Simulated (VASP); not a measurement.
# TiCl2 (Fm-3m) in VASP: a series of runs, part 2 of 2

VASP 6.6.1.

## Step 3: Single point, r2SCAN

This run uses another cell than the first one, of 19.71 Å³/atom.

File POSCAR:

```
TiCl2
1.0
    0.0000000000      3.0922039886      3.0922039886
    3.0922039886      0.0000000000      3.0922039886
    3.0922039886      3.0922039886      0.0000000000
Ti Cl
1 2
Direct
    0.0000000000      0.0000000000      0.0000000000
    0.2500000000      0.2500000000      0.2500000000
    0.7500000000      0.7500000000      0.7500000000
```

File INCAR.step1:

```
SYSTEM = TiCl2
PREC     = Accurate       ! precision mode
ENCUT    = 520            ! plane-wave cutoff, eV
ISMEAR   = 0              ! smearing method
SIGMA    = 0.02           ! smearing width, eV
LREAL    = .FALSE.        ! projectors in reciprocal space
LASPH    = .TRUE.         ! aspherical terms in the spheres
NELM     = 80             ! most SCF steps
NBANDS   = 20             ! bands
GGA      = PE             ! functional
ALGO     = Normal         ! electronic algorithm
EDIFF    = 1E-4           ! SCF threshold, eV
LWAVE    = .TRUE.         ! write WAVECAR
LCHARG   = .FALSE.        ! write CHGCAR
```

File INCAR.step2:

```
SYSTEM = TiCl2
PREC     = Accurate       ! precision mode
ENCUT    = 520            ! plane-wave cutoff, eV
EDIFF    = 1E-6           ! SCF threshold, eV
ISMEAR   = 0              ! smearing method
SIGMA    = 0.02           ! smearing width, eV
LREAL    = .FALSE.        ! projectors in reciprocal space
LASPH    = .TRUE.         ! aspherical terms in the spheres
NELM     = 80             ! most SCF steps
ALGO     = Normal         ! electronic algorithm
ISIF     = 2              ! what is computed and relaxed
LWAVE    = .FALSE.        ! write WAVECAR
LCHARG   = .TRUE.         ! write CHGCAR
METAGGA  = R2SCAN         ! meta-GGA
LMIXTAU  = .TRUE.       
LELF     = .TRUE.         ! ELF
LVHAR    = .TRUE.       
NBANDS   = 20             ! bands
ISTART   = 1
```

File KPOINTS:

```
Automatic mesh
0
G
  8 8 8
  0 0 0
```

Potentials or basis: VASP PAW PBE potentials, release 64 (Ti_sv, Cl).

Started as:

```console
$ cat potpaw_PBE.64/Ti_sv/POTCAR potpaw_PBE.64/Cl/POTCAR > POTCAR
$ cp INCAR.step1 INCAR
$ mpirun -np 1 vasp_std > vasp.out
$ cp INCAR.step2 INCAR
$ mpirun -np 1 vasp_std > vasp.out
```

OUTCAR:

```text
SYSTEM = TiCl2
   PREC = Accurate
   ENCUT = 520
   EDIFF = 1E-6
   ISMEAR = 0
   LREAL = .FALSE.
   LASPH = .TRUE.
   NELM = 80
   ISIF = 2
   METAGGA = R2SCAN
   ISTART = 1

 ion  position               nearest neighbor table
   1  0.000  0.000  0.000-   3 2.68   3 2.68   3 2.68   2 2.68   3 2.68   2 2.68   2 2.68   2 2.68

   2  0.250  0.250  0.250-   1 2.68   1 2.68   1 2.68   1 2.68
   3  0.750  0.750  0.750-   1 2.68   1 2.68   1 2.68   1 2.68

  LATTYP: Found a face centered cubic cell.
 ALAT       =     6.1844079772

  Lattice vectors:

 A1 = (   0.0000000000,   3.0922039886,   3.0922039886)
 A2 = (   3.0922039886,   0.0000000000,   3.0922039886)
 A3 = (   3.0922039886,   3.0922039886,   0.0000000000)

Analysis of symmetry for initial positions (statically):
=====================================================================
 Subroutine PRICEL returns:
 Original cell was already a primitive cell.

 Routine SETGRP: Setting up the symmetry group for a
 face centered cubic supercell.

 Subroutine GETGRP returns: Found 48 space group operations
 (whereof 48 operations were pure point group operations)
[... 164 lines left out ...]

  energy without entropy =      -28.50150507  energy(sigma->0) =      -28.50290598

 E-fermi :   6.7914     XC(G=0): -10.4487

 val. band max:        6.7816446429   @ k =   0.3750   0.0000   0.0000
 cond. band min:       6.7945117106   @ k =   0.5000   0.1250   0.0000
 fundamental gap:      0.0128670677
 Fermi energy:         6.7914382597

 k-point     1 :       0.0000    0.0000    0.0000
  band No.  band energies     occupation
      1     -53.4964      2.00000
      2     -28.7440      2.00000
      3     -28.7440      2.00000
      4     -28.7440      2.00000
      5     -12.4220      2.00000
      6     -10.2400      2.00000
[... 541 lines left out ...]
     19      12.3770      0.00000
     20      14.7154      0.00000

 [... further k-points ...]

------------------------ aborting loop because EDIFF is reached ----------------------------------------

  FORCE on cell =-STRESS in cart. coord.  units (eV):
  Direction    XX          YY          ZZ          XY          YZ          ZX
  --------------------------------------------------------------------------------------
  -------------------------------------------------------------------------------------
  Total       -0.3533064     -0.3533064     -0.3533064      0.0000000     -0.0000000      0.0000000
  in kB       -9.5725521     -9.5725521     -9.5725521      0.0000000     -0.0000000      0.0000000
  external PRESSURE =      -9.5725521 kB  Pullay stress =       0.0000000 kB

 VOLUME and BASIS-vectors are now :
 -----------------------------------------------------------------------------
  energy-cutoff  :      520.00
  volume of cell :       59.13
      direct lattice vectors                 reciprocal lattice vectors
     0.000000000  3.092203989  3.092203989    -0.161696965  0.161696965  0.161696965
     3.092203989  0.000000000  3.092203989     0.161696965 -0.161696965  0.161696965
     3.092203989  3.092203989  0.000000000     0.161696965  0.161696965 -0.161696965

 POSITION                                       TOTAL-FORCE (eV/Angst)
 -----------------------------------------------------------------------------------
      0.00000      0.00000      0.00000         0.000000      0.000000      0.000000
      1.54610      1.54610      1.54610        -0.000000     -0.000000     -0.000000
      4.63831      4.63831      4.63831         0.000000      0.000000     -0.000000
 -----------------------------------------------------------------------------------
    total drift:                               -0.000000      0.000000      0.000000

  FREE ENERGIE OF THE ION-ELECTRON SYSTEM (eV)
  ---------------------------------------------------
  free  energy   TOTEN  =       -28.5043068873 eV

  energy  without entropy=      -28.5015050710  energy(sigma->0) =      -28.50290598
```

OSZICAR.step1:

```text
N       E                     dE             d eps       ncg     rms          rms(c)
DAV:   1     0.251937362322E+03    0.25194E+03   -0.12780E+04  1160   0.132E+03
DAV:   2     0.979770341001E+01   -0.24214E+03   -0.23244E+03  1272   0.352E+02
DAV:   3    -0.146974774000E+02   -0.24495E+02   -0.23913E+02  1480   0.110E+02
DAV:   4    -0.156789682684E+02   -0.98149E+00   -0.96160E+00  1676   0.210E+01
DAV:   5    -0.157046885664E+02   -0.25720E-01   -0.25673E-01  1488   0.316E+00    0.890E+00
DAV:   6    -0.142749042972E+02    0.14298E+01   -0.97235E+00  1412   0.237E+01    0.427E+00
DAV:   7    -0.142001791077E+02    0.74725E-01   -0.81641E-01  1348   0.856E+00    0.282E+00
DAV:   8    -0.142067626769E+02   -0.65836E-02   -0.48928E-02  1356   0.172E+00    0.246E-01
DAV:   9    -0.142064383521E+02    0.32432E-03   -0.53480E-03  1428   0.627E-01    0.119E-01
DAV:  10    -0.142068592332E+02   -0.42088E-03   -0.57304E-04  1348   0.189E-01    0.595E-02
DAV:  11    -0.142069699190E+02   -0.11069E-03   -0.14111E-04  1176   0.699E-02    0.165E-02
DAV:  12    -0.142069796693E+02   -0.97503E-05   -0.19511E-05   860   0.328E-02
   1 F= -.14206980E+02 E0= -.14205536E+02  d E =-.288720E-02
```

Wall time 2.1 min (1 thread of Intel Xeon Platinum 8259CL at 2.50GHz (Skylake/Cascade Lake), shared host); peak memory 0.23 GiB.

What came out:

| Item | Value |
| --- | --- |
| Free energy | -28.5043 eV |
| Pressure | -1.0 GPa |
| Band gap on the k mesh | zero (bands 13 and 14 overlap by 0.46 eV) |

Caveat: the PAW data sets were made with another functional, which shifts forces and pressure a little; semilocal functionals often make such compounds metallic where correlation or magnetic order opens a gap, which also shifts bond lengths.

## Step 4: Single point, r2SCAN

This run uses another cell than the first one, of 20.53 Å³/atom.

File POSCAR:

```
TiCl2
1.0
    0.0000000000      3.1345682117      3.1345682117
    3.1345682117      0.0000000000      3.1345682117
    3.1345682117      3.1345682117      0.0000000000
Ti Cl
1 2
Direct
    0.0000000000      0.0000000000      0.0000000000
    0.2500000000      0.2500000000      0.2500000000
    0.7500000000      0.7500000000      0.7500000000
```

File INCAR.step1:

```
ALGO = Normal
EDIFF = 1E-4
ENCUT = 520
GGA = PE
ISMEAR = 0
LASPH = True
LCHARG = False
LREAL = False
LWAVE = True
NBANDS = 20
NELM = 100
PREC = Accurate
SIGMA = 0.02
```

File INCAR.step2:

```
ALGO = Normal
EDIFF = 1E-6
ENCUT = 520
ISIF = 2
ISMEAR = 0
ISTART = 1
LASPH = True
LCHARG = False
LMIXTAU = True
LREAL = False
LWAVE = False
METAGGA = R2SCAN
NBANDS = 20
NELM = 100
PREC = Accurate
SIGMA = 0.02
```

File KPOINTS:

```
k-points
0
Gamma
  8 8 8
```

Started as:

```console
$ cat potpaw_PBE.64/Ti_sv/POTCAR potpaw_PBE.64/Cl/POTCAR > POTCAR
$ cp INCAR.step1 INCAR
$ mpirun -np 1 vasp_std > vasp.out
$ cp INCAR.step2 INCAR
$ mpirun -np 1 vasp_std > vasp.out
```

Wall time 2.1 min (1 thread of Intel Xeon Platinum 8259CL at 2.50GHz (Skylake/Cascade Lake), shared host); peak memory 0.23 GiB.

Results (log left out):

| Quantity | Value |
| --- | --- |
| Free energy | -28.4731 eV |
| Pressure | -3.2 GPa |
| Band gap on the k mesh | zero (bands 13 and 14 overlap by 0.41 eV) |

Levels at points of the mesh, in eV from the Fermi level:
```
           k point  band 11  band 12  band 13  band 14  band 15  band 16
(0.00, 0.00, 0.00)    -4.29    -4.29    -0.32    -0.32     2.00     2.00
(0.50, 0.00, 0.00)    -5.68    -5.68    -0.02    -0.02     0.86     1.72
(0.50, 0.50, 0.00)    -4.30    -3.46    -0.38     0.20     0.86     1.28
```

Caveat: the cell stands under tension; the PAW data sets were made with another functional, which shifts forces and pressure a little; semilocal functionals often make such compounds metallic where correlation or magnetic order opens a gap, which also shifts bond lengths.

## Step 5: The runs side by side

```tsv
cell	gap on the mesh (eV)	pressure (GPa)
a = 4.311 Å, angles 60.0°, 3 atoms	none	1.9
a = 4.373 Å, angles 60.0°, 3 atoms	none	-1.0
a = 4.433 Å, angles 60.0°, 3 atoms	none	-3.2
```

Alike in all rows: task single point; level r2SCAN; potentials or basis VASP PAW PBE potentials, release 64 (Ti_sv, Cl); no spin polarisation; k mesh 8 × 8 × 8; cutoff (eV) 520; smearing gaussian 0.02 eV.

Caveats: the PAW data sets were made with another functional, which shifts forces and pressure a little; semilocal functionals often make such compounds metallic where correlation or magnetic order opens a gap, which also shifts bond lengths; the cell stands under tension (at least some runs).

Absolute energies hang on the potentials; compare differences alone.
